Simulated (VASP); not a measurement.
Computed with Hartree-Fock, VASP's PBE PAW potentials (set 64) (plane waves; VASP 6.6.1).

VASP input:

POSCAR:
```
ZnSe
1
    0.0000000000     2.8698492386     2.8698492386
    2.8698492386     0.0000000000     2.8698492386
    2.8698492386     2.8698492386     0.0000000000
Zn Se
1 1
Direct
  0.0000000000   0.0000000000   0.0000000000
  0.2500000000   0.2500000000   0.2500000000
```

INCAR:
```
# general
SYSTEM    =  ZnSe
PREC      =  Accurate
ENCUT     =  520
LREAL     =  .False.
LASPH     =  .True.
ISYM      =  3

# electronic loop
EDIFF     =  1E-6
NELM      =  60
ALGO      =  Normal
LMAXMIX   =  4

# smearing
ISMEAR    =  0
SIGMA     =  0.05

# functional
GGA       =  PE
AGGAC     =  0.0
ALDAC     =  0.0
LHFCALC   =  .True.
AEXX      =  1.0
HFRCUT    =  -1
PRECFOCK  =  Fast

# ions
ISIF      =  2

# output
LWAVE     =  .False.
LCHARG    =  .False.
```

File KPOINTS:
```
K-points
0
G
  6 6 6
0 0 0
```

KPOINTS_OPT:
```
named points and PBE's band edges
7
Reciprocal
  0.000000   0.000000   0.000000 1 ! GAMMA
 -0.500000  -0.500000   0.000000 1 ! X
  0.000000   0.000000   0.500000 1 ! L
 -0.500000  -0.250000   0.250000 1 ! W
 -0.375000   0.000000   0.375000 1 ! K
 -0.375000  -0.375000   0.250000 1 ! U
 -0.035710  -0.035710   0.000000 1 ! near an edge
```

POTCAR, in this order: Zn Se (PBE.64 set). Program: vasp_std. Read from the step before: WAVECAR.

Output of the run:

### OSZICAR
```
       N       E                     dE             d eps       ncg     rms          rms(c)
DAV:   1    -0.120948850995E+02   -0.12095E+02   -0.67632E+00   526   0.955E+01    0.713E+00
DAV:   2    -0.125077588559E+02   -0.41287E+00   -0.23522E+00   426   0.177E+01    0.725E+00
DAV:   3    -0.124960500650E+02    0.11709E-01   -0.25597E-01   456   0.953E+00    0.514E+00
DAV:   4    -0.124823398940E+02    0.13710E-01   -0.79072E-02   476   0.510E+00    0.330E+00
DAV:   5    -0.124747063442E+02    0.76335E-02   -0.13956E-02   451   0.180E+00    0.187E+00
DAV:   6    -0.124715356750E+02    0.31707E-02   -0.45294E-03   441   0.882E-01    0.104E+00
DAV:   7    -0.124714701225E+02    0.65553E-04   -0.36433E-03   459   0.586E-01    0.547E-01
DAV:   8    -0.124718699920E+02   -0.39987E-03   -0.15660E-03   431   0.304E-01    0.251E-01
DAV:   9    -0.124719235500E+02   -0.53558E-04   -0.34444E-04   416   0.147E-01    0.114E-01
DAV:  10    -0.124718469304E+02    0.76620E-04   -0.76543E-05   426   0.969E-02    0.483E-02
DAV:  11    -0.124718091169E+02    0.37814E-04   -0.77046E-05   426   0.743E-02    0.254E-02
DAV:  12    -0.124718093504E+02   -0.23355E-06   -0.53197E-05   421   0.526E-02    0.345E-02
DAV:  13    -0.124718150550E+02   -0.57045E-05   -0.21757E-05   416   0.329E-02    0.333E-02
DAV:  14    -0.124718164143E+02   -0.13594E-05   -0.46444E-06   426   0.184E-02    0.242E-02
DAV:  15    -0.124718157562E+02    0.65813E-06   -0.69452E-07   238   0.980E-03
   1 F= -.12471816E+02 E0= -.12471816E+02  d E =-.116109E-16
       N       E                     dE             ncg
```

### OUTCAR
```
------------------------ aborting loop because EDIFF is reached ----------------------------------------
  FORCE on cell =-STRESS in cart. coord.  units (eV):
  Direction    XX          YY          ZZ          XY          YZ          ZX
  --------------------------------------------------------------------------------------
  Total        1.0864911      1.0864911      1.0864911     -0.0000000     -0.0000000      0.0000000
  in kB       36.8238763     36.8238763     36.8238763     -0.0000000     -0.0000000      0.0000000
  external PRESSURE =      36.8238763 kB  Pullay stress =       0.0000000 kB
  volume of cell :       47.27
      direct lattice vectors                 reciprocal lattice vectors
     0.000000000  2.869849239  2.869849239    -0.174225180  0.174225180  0.174225180
     2.869849239  0.000000000  2.869849239     0.174225180 -0.174225180  0.174225180
     2.869849239  2.869849239  0.000000000     0.174225180  0.174225180 -0.174225180
  FREE ENERGIE OF THE ION-ELECTRON SYSTEM (eV)
  ---------------------------------------------------
  free  energy   TOTEN  =       -12.4718157562 eV

  energy  without entropy=      -12.4718157562  energy(sigma->0) =      -12.47181576

  exchange ACFDT corr.  =         0.00000000  see jH, gK, PRB 81, 115126
```
(Selected blocks of OUTCAR.)

The compound is ZnSe in the zinc blende structure. Its cell was relaxed with PBE first, not with Hartree-Fock, so a pressure remains here.
